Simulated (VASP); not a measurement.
Computed with PBE GGA, VASP's PBE PAW potentials (set 64) (plane waves; VASP 6.6.1).

The input files of a VASP run:

**INCAR**
```
# general
SYSTEM  = Tc
PREC    = Accurate
ENCUT   = 500
LREAL   = .FALSE.
LASPH   = .TRUE.

# electronic loop
EDIFF   = 1E-6
NELM    = 100
ALGO    = Normal
LMAXMIX = 4

# smearing
ISMEAR  = 1
SIGMA   = 0.1

# functional
GGA     = PE

# ions
IBRION  = 2
NSW     = 40
ISIF    = 3
EDIFFG  = -0.02
PSTRESS = 300

# output
LWAVE   = .FALSE.
LCHARG  = .FALSE.
```

### POSCAR
```
Tc
1
    1.3380991926    -2.3176562230    -0.0000000000
    1.3380991926     2.3176562230    -0.0000000000
    0.0000000000     0.0000000000     4.2736934091
Tc
2
Direct
  0.3333330000   0.6666670000   0.2500000000
  0.6666670000   0.3333330000   0.7500000000
```

File KPOINTS:
```
K-points
0
Gamma
16 16 9
0 0 0
```

POTCAR, in this order: Tc_pv (PBE.64 set). Program: vasp_std.

Q: Estimate the energy per atom (σ→0), band gap (on the k-mesh).

A: 
energy per atom (σ→0): -10.245 eV/atom
band gap (on the k-mesh): none (metal, semimetal or under 0.01 eV)

**OSZICAR**
```
...
   4 F= -.15525469E+02 E0= -.15525238E+02  d E =0.869895E-04
       N       E                     dE             d eps       ncg     rms          rms(c)
DAV:   1    -0.204915184599E+02   -0.75403E-02   -0.27915E-02  5155   0.184E+00    0.295E-01
DAV:   2    -0.204907519654E+02    0.76649E-03   -0.18740E-03  5174   0.450E-01    0.571E-02
DAV:   3    -0.204906822253E+02    0.69740E-04   -0.32763E-04  5589   0.164E-01    0.447E-02
DAV:   4    -0.204906870194E+02   -0.47940E-05   -0.18794E-05  5313   0.342E-02    0.632E-03
DAV:   5    -0.204906872922E+02   -0.27281E-06   -0.39111E-06  5173   0.195E-02
   5 F= -.15525565E+02 E0= -.15525341E+02  d E =-.893309E-05
```

The crystal is elemental Tc in the hcp structure. This run relaxes it under an external pressure of 30 GPa, so F and E0 in the OSZICAR's summary lines include the PV term, while the energy per atom above doesn't. Symmetry was kept, so distortions that lower it aren't found.
